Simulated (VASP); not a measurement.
# Ruthenium: structure and properties in VASP, part 2 of 4

Aim: relax Ruthenium with PBEsol, compute its properties on that cell and hold them against experiment. Left out of this account: 1 further run (vcrelax: a spoilt try). The start is a cell from a database of measured crystal structures.

VASP 6.6.1; PBEsol; plane waves and PAW (Ru_pv).

Still holding for the runs below: The k-mesh is coarse for a metal.

So far. Step 2 (Full relaxation (PBEsol)): It ends with forces that vanish by symmetry and a pressure of 0.01 GPa. The volume lies -2.2 % from that of the database's start, which holds the thermal and zero-point expansion of its experiment. The relaxed cell has a = 2.686, c = 4.251 Å (conventional setting).

## 3. Second relaxation

The basis stayed that of the start cell while the cell moved. A rerun from the cell reached resets it; the error of the finite cutoff stays. The mesh changes with the cell too.

File INCAR:

```
SYSTEM = Ru
PREC = Accurate
ENCUT = 400
EDIFF = 1E-06
NELM = 100
ISMEAR = 1
SIGMA = 0.2
LREAL = .FALSE.
ALGO = Normal
GGA = PS
NBANDS = 20
LASPH = .TRUE.
LORBIT = 11
LWAVE = .FALSE.
LCHARG = .FALSE.
KPAR = 2
IBRION = 2
NSW = 60
ISIF = 3
EDIFFG = -0.01
```

File POSCAR:

```
Ru
1.0
    2.6861379679      0.0000000000      0.0000000000
   -1.3430689839      2.3262637183      0.0000000000
    0.0000000000      0.0000000000      4.2511207925
Ru
2
Direct
    0.3333333333      0.6666666667      0.2500000000
    0.6666666667      0.3333333333      0.7500000000
```

File KPOINTS:

```
Automatic mesh
0
Gamma
10 10 5
0 0 0
```

Potentials, in the order of the species: Ru_pv (PBE family, release 64).

Run with:

```console
> mpirun -np 2 vasp_std
```

Log:

```text
[banner, memory and clock lines left out]
running    2 mpi-ranks, on    1 nodes
 distrk:  each k-point on    1 cores,    2 groups
 distr:  one band on    1 cores,    1 groups

 POSCAR found type information on POSCAR Ru
 POSCAR found :  1 types and       2 ions
 [... a notice as in an earlier step ...]

 LDA part: xc-table for (Slater+PW92), standard interpolation
 POSCAR, INCAR and KPOINTS ok, starting setup
 FFT: planning ... GRIDC
 FFT: planning ... GRID_SOFT
 FFT: planning ... GRID
 WAVECAR not read
 entering main loop
       N       E                     dE             d eps       ncg     rms          rms(c)
DAV:   1     0.245043496263E+03    0.24504E+03   -0.15363E+04  1696   0.129E+03
DAV:   2    -0.167801247662E+02   -0.26182E+03   -0.25413E+03  1752   0.414E+02
DAV:   3    -0.218830817228E+02   -0.51030E+01   -0.50771E+01  1912   0.647E+01
DAV:   4    -0.219229911053E+02   -0.39909E-01   -0.39878E-01  2100   0.547E+00
DAV:   5    -0.219236734661E+02   -0.68236E-03   -0.67958E-03  1912   0.602E-01    0.203E+01
DAV:   6    -0.204273870837E+02    0.14963E+01   -0.34105E+00  1968   0.186E+01    0.535E+00
DAV:   7    -0.203425073946E+02    0.84880E-01   -0.62877E-01  1896   0.569E+00    0.101E+00
DAV:   8    -0.203334633776E+02    0.90440E-02   -0.22533E-02  1896   0.127E+00    0.408E-01
DAV:   9    -0.203322666577E+02    0.11967E-02   -0.17706E-03  1952   0.471E-01    0.374E-02
DAV:  10    -0.203322615157E+02    0.51420E-05   -0.13527E-04  1848   0.116E-01    0.243E-02
DAV:  11    -0.203322619343E+02   -0.41860E-06   -0.55721E-06  1940   0.224E-02
   1 F= -.20332262E+02 E0= -.20328917E+02  d E =-.203323E+02
 curvature:   0.00 expect dE= 0.000E+00 dE for cont linesearch  0.000E+00
 trial: gam= 0.00000 g(F)=  0.107E-47 g(S)=  0.956E-02 ort = 0.000E+00 (trialstep = 0.100E+01)
 search vector abs. value=  0.956E-02
 bond charge predicted
       N       E                     dE             d eps       ncg     rms          rms(c)
DAV:   1    -0.204113686726E+02   -0.79107E-01   -0.29335E+00  1728   0.137E+01    0.178E+00
DAV:   2    -0.203445902940E+02    0.66778E-01   -0.96678E-02  1768   0.267E+00    0.654E-01
DAV:   3    -0.203327372562E+02    0.11853E-01   -0.29577E-02  1808   0.119E+00    0.182E-01
DAV:   4    -0.203327361362E+02    0.11200E-05   -0.98387E-04  1924   0.332E-01    0.657E-02
DAV:   5    -0.203327421087E+02   -0.59725E-05   -0.42523E-05  1956   0.605E-02    0.228E-02
DAV:   6    -0.203327427827E+02   -0.67405E-06   -0.25954E-06  1664   0.184E-02
   2 F= -.20332743E+02 E0= -.20330223E+02  d E =-.480848E-03
[...]
3 F= -.20334767E+02 E0= -.20331805E+02  d E =-.250521E-02
[...]
4 F= -.20334766E+02 E0= -.20331812E+02  d E =-.250403E-02
[...]
5 F= -.20334729E+02 E0= -.20331792E+02  d E =0.365909E-04
 trial-energy change:    0.000037  1 .order    0.000044   -0.000041    0.000129
 step:   0.2695(harm=  0.2197)  dis= 0.00000  next Energy=   -20.334772 (dE=-0.633E-05)
 bond charge predicted
       N       E                     dE             d eps       ncg     rms          rms(c)
DAV:   1    -0.203353737160E+02   -0.64444E-03   -0.12931E-02  1776   0.127E+00    0.216E-01
DAV:   2    -0.203347863012E+02    0.58741E-03   -0.17183E-03  1744   0.400E-01    0.339E-02
DAV:   3    -0.203347707856E+02    0.15516E-04   -0.90348E-05  1864   0.833E-02    0.207E-02
DAV:   4    -0.203347720906E+02   -0.13050E-05   -0.60662E-06  1944   0.204E-02    0.276E-03
DAV:   5    -0.203347721601E+02   -0.69496E-07   -0.49441E-07  1064   0.691E-03
   6 F= -.20334772E+02 E0= -.20331823E+02  d E =-.619932E-05
 curvature:  -0.11 expect dE=-0.502E-06 dE for cont linesearch -0.374E-08
 trial: gam=-0.02937 g(F)=  0.167E-47 g(S)=  0.449E-05 ort = 0.125E-05 (trialstep = 0.780E+00)
 search vector abs. value=  0.445E-05
 reached required accuracy - stopping structural energy minimisation
```

Wall time 13 s (2 MPI ranks of Intel Xeon 6975P-C (Granite Rapids), shared host); peak memory 0.26 GiB; 23 s of CPU time.

OUTCAR, selected parts (step 3):

```text
  LATTYP: Found a hexagonal cell.
 ALAT       =     2.6861379679
 C/A-ratio  =     1.5826144611

 Found     42 irreducible k-points:

   k-points           NKPTS =     42   k-points in BZ     NKDIM =     42   number of bands    NBANDS=     20

   ENCUT  =  400.0 eV  29.40 Ry    5.42 a.u.   4.38  4.38  6.93*2*pi/ulx,y,z

   NELECT =      28.0000    total number of electrons

 E-fermi :  13.1504

 k-point     1 :       0.0000    0.0000    0.0000
  band No.  band energies     occupation
    ...
     11      10.6753      2.00000
     12      11.1314      2.00000
     13      11.1314      2.00000
     14      11.5782      2.00000
     15      11.5782      2.00000
     16      14.3225     -0.00000
     17      14.3225     -0.00000
     18      14.4671     -0.00000
     19      23.3317      0.00000
     20      23.3654      0.00000

 k-point     2 :       0.1000    0.0000    0.0000
  band No.  band energies     occupation
    ...
     12      11.1552      2.00000
     13      11.1680      2.00000
     14      11.3527      2.00000
     15      11.4119      2.00000
     16      12.5512      2.00019
     17      14.4667     -0.00000
     18      16.7978     -0.00000
     19      23.3276      0.00000
     20      23.3653      0.00000

  Total       -0.0073583     -0.0073583      0.0088124     -0.0000000      0.0000000     -0.0000000
  in kB       -0.4434651     -0.4434651      0.5310963     -0.0000000      0.0000000     -0.0000000
  external PRESSURE =      -0.1186113 kB  Pullay stress =       0.0000000 kB

  energy-cutoff  :      400.00
  volume of cell :       26.58
      direct lattice vectors                 reciprocal lattice vectors
     2.695852393  0.000000000 -0.000000000     0.370940190  0.214162419  0.000000000
    -1.347926196  2.334676657  0.000000000    -0.000000000  0.428324838 -0.000000000
    -0.000000000  0.000000000  4.223839979     0.000000000 -0.000000000  0.236751393

 POSITION                                       TOTAL-FORCE (eV/Angst)
 -----------------------------------------------------------------------------------
     -0.00000      1.55645      1.05596        -0.000000      0.000000      0.000000
      1.34793      0.77823      3.16788         0.000000     -0.000000      0.000000
 -----------------------------------------------------------------------------------
    total drift:                                0.000000     -0.000000      0.000000

  FREE ENERGIE OF THE ION-ELECTRON SYSTEM (eV)
  ---------------------------------------------------
  free  energy   TOTEN  =       -20.3347721601 eV

  energy  without entropy=      -20.3259240084  energy(sigma->0) =      -20.33182278

 total charge
# of ion       s       p       d       tot
------------------------------------------
    1        0.412   6.331   5.968  12.711
    2        0.412   6.331   5.968  12.711
--------------------------------------------------
tot          0.823  12.663  11.937  25.423

[... 4 parts as in an earlier step ...]

[... 7 further parts left out ...]
```

CONTCAR:

```
Ru
   1.00000000000000
     2.6958523929143245    0.0000000000002087   -0.0000000000000000
    -1.3479261964068006    2.3346766571457698    0.0000000000000000
    -0.0000000000000000    0.0000000000000000    4.2238399790220091
  Ru
     2
Direct
     0.3333333332999970    0.6666666667000030    0.2500000000000000
     0.6666666667000030    0.3333333332999970    0.7500000000000000
```

Relaxation path:

```csv
step,energy less that of the first step (eV),largest force (eV/Å),pressure (GPa),volume (Å³)
1,0.0000,0.0000,0.20,26.56
2,-0.0005,0.0000,-0.39,26.63
3,-0.0025,0.0000,-0.16,26.60
4,-0.0025,0.0000,-0.16,26.60
5,-0.0025,0.0000,0.46,26.55
6,-0.0025,0.0000,-0.01,26.58
```

```csv
"conventional cell, symmetrised",before,after,change
a (Å),2.686,2.696,+0.4 %
b (Å),2.686,2.696,+0.4 %
c (Å),4.251,4.224,-0.6 %
volume (Å³/atom),13.28,13.29,+0.1 %
```

The relaxed structure:

```cif
data_structure
_symmetry_space_group_name_H-M 'P 1'
_symmetry_Int_Tables_number 1
_cell_length_a 2.6959
_cell_length_b 2.6959
_cell_length_c 4.2238
_cell_angle_alpha 90.000
_cell_angle_beta 90.000
_cell_angle_gamma 120.000
_cell_volume 26.58
loop_
_atom_site_label
_atom_site_type_symbol
_atom_site_fract_x
_atom_site_fract_y
_atom_site_fract_z
_atom_site_occupancy
Ru1 Ru 0.33333 0.66667 0.25000 1
Ru2 Ru 0.66667 0.33333 0.75000 1
```

This step gave:

* irreducible k-points: 42
* free energy (TOTEN): -20.33 eV
* energy at zero smearing: -20.33 eV
* Fermi energy: 13.15 eV
* pressure: -0.01186 GPa
* SCF cycles over all ionic steps: 37

It ends with forces that vanish by symmetry and a pressure of -0.01 GPa. The volume moved by only 0.08 %, so the volume is settled.

## 4. Density, ELF and potential (PBEsol)

A single point on the relaxed cell gives a clean self-consistent state, with density, ELF and potential written out.

Edit INCAR of step 3 so:

```diff
@@ -14,7 +14,5 @@
 LWAVE = .FALSE.
-LCHARG = .FALSE.
-KPAR = 2
-IBRION = 2
-NSW = 60
-ISIF = 3
-EDIFFG = -0.01
+LCHARG = .TRUE.
+ISIF = 2
+LELF = .TRUE.
+LVHAR = .TRUE.
```

File POSCAR:

```
Ru
1.0
    2.6958523929      0.0000000000      0.0000000000
   -1.3479261964      2.3346766571      0.0000000000
    0.0000000000      0.0000000000      4.2238399790
Ru
2
Direct
    0.3333333333      0.6666666667      0.2500000000
    0.6666666667      0.3333333333      0.7500000000
```

File KPOINTS:

```
Automatic mesh
0
Gamma
9 9 5
0 0 0
```

Run with:

```console
> mpirun -np 2 vasp_std
```

Log:

```text
[banner, memory and clock lines left out]
running    2 mpi-ranks, on    1 nodes
 distrk:  each k-point on    2 cores,    1 groups
 distr:  one band on    1 cores,    2 groups

 POSCAR found type information on POSCAR Ru
 POSCAR found :  1 types and       2 ions
 [... a notice as in an earlier step ...]

 LDA part: xc-table for (Slater+PW92), standard interpolation
 POSCAR, INCAR and KPOINTS ok, starting setup
 FFT: planning ... GRIDC
 FFT: planning ... GRID_SOFT
 FFT: planning ... GRID
 WAVECAR not read
 entering main loop
       N       E                     dE             d eps       ncg     rms          rms(c)
DAV:   1     0.245108948137E+03    0.24511E+03   -0.15532E+04  1464   0.129E+03
DAV:   2    -0.169704463714E+02   -0.26208E+03   -0.25427E+03  1508   0.412E+02
DAV:   3    -0.219134705789E+02   -0.49430E+01   -0.49162E+01  1636   0.637E+01
DAV:   4    -0.219527321111E+02   -0.39262E-01   -0.39195E-01  1904   0.539E+00
DAV:   5    -0.219533051973E+02   -0.57309E-03   -0.57223E-03  1592   0.514E-01    0.202E+01
DAV:   6    -0.204744857518E+02    0.14788E+01   -0.33054E+00  1672   0.183E+01    0.537E+00
DAV:   7    -0.203755907761E+02    0.98895E-01   -0.69043E-01  1656   0.614E+00    0.912E-01
DAV:   8    -0.203679209184E+02    0.76699E-02   -0.26745E-02  1624   0.123E+00    0.481E-01
DAV:   9    -0.203653699869E+02    0.25509E-02   -0.43153E-03  1612   0.742E-01    0.689E-02
DAV:  10    -0.203653280662E+02    0.41921E-04   -0.29234E-04  1672   0.170E-01    0.227E-02
DAV:  11    -0.203653317458E+02   -0.36796E-05   -0.48038E-06  1704   0.202E-02    0.381E-03
DAV:  12    -0.203653317941E+02   -0.48301E-07   -0.13159E-06  1000   0.112E-02
   1 F= -.20365332E+02 E0= -.20364344E+02  d E =-.296337E-02
```

Elapsed: 4 s, on 2 MPI ranks; peak memory 0.21 GiB.

From OUTCAR (step 4):

```text
  LATTYP: Found a hexagonal cell.
 ALAT       =     2.6958523929
 C/A-ratio  =     1.5667920062

 Found     36 irreducible k-points:

   ENCUT  =  400.0 eV  29.40 Ry    5.42 a.u.   4.40  4.40  6.89*2*pi/ulx,y,z

   NELECT =      28.0000    total number of electrons

 E-fermi :  13.1903

 k-point     1 :       0.0000    0.0000    0.0000
  band No.  band energies     occupation
    ...
     11      10.6809      2.00000
     12      11.1100      2.00000
     13      11.1100      2.00000
     14      11.5785      2.00000
     15      11.5785      2.00000
     16      14.3205     -0.00000
     17      14.3205     -0.00000
     18      14.4746     -0.00000
     19      23.3121      0.00000
     20      23.3397      0.00000

 k-point     2 :       0.1111    0.0000    0.0000
  band No.  band energies     occupation
    ...
     12      11.0575      2.00000
     13      11.2209      2.00000
     14      11.3059      2.00000
     15      11.4549      2.00000
     16      12.4179      2.00000
     17      14.4934     -0.00000
     18      17.0840     -0.00000
     19      23.3079      0.00000
     20      23.3395      0.00000

  Total       -0.3312572     -0.3312572      0.5330194     -0.0000000      0.0000000      0.0000000
  in kB      -19.9639103    -19.9639103     32.1235345     -0.0000000      0.0000000      0.0000000
  external PRESSURE =      -2.6014287 kB  Pullay stress =       0.0000000 kB

  energy-cutoff  :      400.00
  volume of cell :       26.58
      direct lattice vectors                 reciprocal lattice vectors
     2.695852393  0.000000000  0.000000000     0.370940190  0.214162419  0.000000000
    -1.347926196  2.334676657  0.000000000     0.000000000  0.428324838  0.000000000
     0.000000000  0.000000000  4.223839979     0.000000000  0.000000000  0.236751393

 POSITION                                       TOTAL-FORCE (eV/Angst)
 -----------------------------------------------------------------------------------
     -0.00000      1.55645      1.05596         0.000000     -0.000000      0.000000
      1.34793      0.77823      3.16788        -0.000000      0.000000      0.000000
 -----------------------------------------------------------------------------------
    total drift:                               -0.000000      0.000000     -0.000000

  FREE ENERGIE OF THE ION-ELECTRON SYSTEM (eV)
  ---------------------------------------------------
  free  energy   TOTEN  =       -20.3653317941 eV

  energy  without entropy=      -20.3623684202  energy(sigma->0) =      -20.36434400

 total charge
# of ion       s       p       d       tot
------------------------------------------
    1        0.412   6.334   5.963  12.709
    2        0.412   6.334   5.963  12.709
--------------------------------------------------
tot          0.824  12.668  11.926  25.418

[... 4 parts as in an earlier step ...]

[... 7 further parts left out ...]
```

This step gave:

- SCF cycles: 12
- irreducible k-points: 36
- free energy (TOTEN): -20.37 eV
- energy at zero smearing: -20.36 eV
- Fermi energy: 13.19 eV
- pressure: -0.2601 GPa

Valence electrons inside each PAW sphere by angular momentum. Sphere charges, by row:

```csv
atom,s (e),p (e),d (e),tot (e)
Ru1,0.412,6.334,5.963,12.71
Ru2,0.412,6.334,5.963,12.71
```

Valence density in the ac plane at fractional y = 0.333, with atoms of Ru within 0.2 Å of it. It is the smooth field of the valence electrons, not physical close to the nuclei.

Ten even steps from '_' (0.3 e/Å³) to '@' (7.9 e/Å³):
```
__________________....______
______________..::----::..__
____________..--++****==::..
__________..::++%%@@%%##==::
__________..--##@@@@@@%%++::
__________..--##@@@@@@%%++::
__________..::++%%@@%%##==::
____________..--++****==::..
______________..::----::..__
__________________....______
____________________________
____________________________
____________________________
____________________________
__........__________________
__..::....__________________
__..::....__________________
__........__________________
____________________________
____________________________
____________________________
____________________________
```
Columns run along a (2.7 Å), rows up along c (4.2 Å). Atoms in or near the plane, at fractional coordinates: Ru at (0.67, 0.75).

ELF in the ac plane at fractional y = 0.333, with atoms of Ru within 0.2 Å of it. It is the smooth field of the valence electrons, not physical close to the nuclei.

Ten even steps from '_' (0.00) to '@' (0.45):
```
**********++++**********++++
++******++++**%%@@@@@@@@##**
++++****++**%%@@@@%%%%@@@@##
**++****++##@@@@++::::**@@%%
**++****++##@@##..____--%%@@
**++****++##@@##..____--%%@@
**++****++##@@@@++::::**@@%%
++++****++**%%@@@@%%%%@@@@##
++******++++**%%@@@@@@@@##**
**********++++**********++++
****++++******++++++++++****
**++====++********++********
++++++++++++**##########****
++********++++****####****++
**########**++++********++++
**%%%%%%##**++++++****++++++
**%%%%%%##**++++++****++++++
**########**++++********++++
++********++++****####****++
++++++++++++**##########****
**++====++********++********
****++++******++++++++++****
```
Columns run along a (2.7 Å), rows up along c (4.2 Å). Atoms in or near the plane, at fractional coordinates: Ru at (0.67, 0.75).

Electrostatic potential energy in the ac plane at fractional y = 0.333, with atoms of Ru within 0.2 Å of it. With pseudopotentials it is smooth inside the atoms' cores, unlike the true potential.

Values in eV, 21 rows by 14 columns, each cell a mean:
```
 -1  -1   0   0  -1  -2  -9 -18 -24 -28 -27 -22 -15  -6
 -6  -1   0   0  -2  -9 -22 -33 -41 -45 -44 -39 -30 -18
-14  -3  -1  -1  -5 -19 -34 -47 -55 -58 -58 -53 -43 -29
-20  -5  -2  -2  -9 -26 -42 -55 -63 -65 -65 -61 -51 -37
-24  -7  -2  -2 -12 -30 -46 -59 -65 -65 -65 -64 -55 -41
-22  -7  -2  -2 -11 -28 -45 -58 -64 -65 -65 -63 -54 -40
-17  -4  -1  -1  -8 -23 -39 -52 -60 -63 -62 -57 -48 -34
-10  -2  -1  -1  -3 -14 -29 -41 -49 -53 -52 -47 -37 -24
 -3  -1   0   0  -1  -6 -16 -26 -33 -37 -36 -31 -23 -12
 -1  -1   0   0  -1  -2  -5 -11 -16 -19 -18 -15  -9  -4
 -1  -1  -2  -2  -2  -1  -2  -3  -4  -5  -5  -3  -2  -2
 -3  -6  -8  -8  -6  -3  -2  -1  -1   0   0  -1  -1  -2
-10 -15 -18 -18 -14  -8  -3  -1   0   0   0   0  -1  -4
-17 -24 -27 -27 -22 -15  -7  -2   0   0   0  -1  -2  -8
-22 -29 -33 -32 -28 -20 -10  -3  -1   0   0  -1  -3 -12
-23 -31 -34 -34 -29 -21 -11  -3  -1   0   0  -1  -4 -13
-21 -28 -31 -30 -26 -18  -9  -2   0   0   0  -1  -3 -11
-14 -20 -24 -23 -19 -12  -5  -1   0   0   0   0  -1  -6
 -6 -11 -13 -13 -10  -5  -2  -1   0   0   0  -1  -1  -2
 -2  -3  -4  -4  -3  -2  -2  -1  -1  -1  -1  -1  -1  -2
 -1  -1   0  -1  -1  -1  -2  -4  -7  -9  -8  -6  -3  -2
```
Columns run along a (2.7 Å; values clipped at the 3rd and 97th percentile), rows up along c (4.2 Å). Atoms in or near the plane, at fractional coordinates: Ru at (0.67, 0.75).

In this run the pressure is -0.26 GPa, with stress components up to 3.21 GPa and forces up to 0.000 eV/Å, so either the cell is not fully relaxed at these settings or the loop stopped before the stress settled.

(Part 2 of 4 ends here.)

[Lines on the potential files, build, host, timing and source positions are cut from VASP's logs without a mark.]

[Logs are printed without paths, hosts, clocks, repeated set-up lines and the standing remarks that a program may print on its own settings, such as how far it seeks lower states.]

[Hosts, paths, dates, database ids (printed as entryN), source tags and the programs' standing remarks are cut or masked in the printed files.]

[A measured line is paired with the nearest computed mode of its activity, which favours agreement.]

[In band tables of VASP the shares of atoms and orbitals are scaled to a sum of 1 inside the atoms' spheres.]
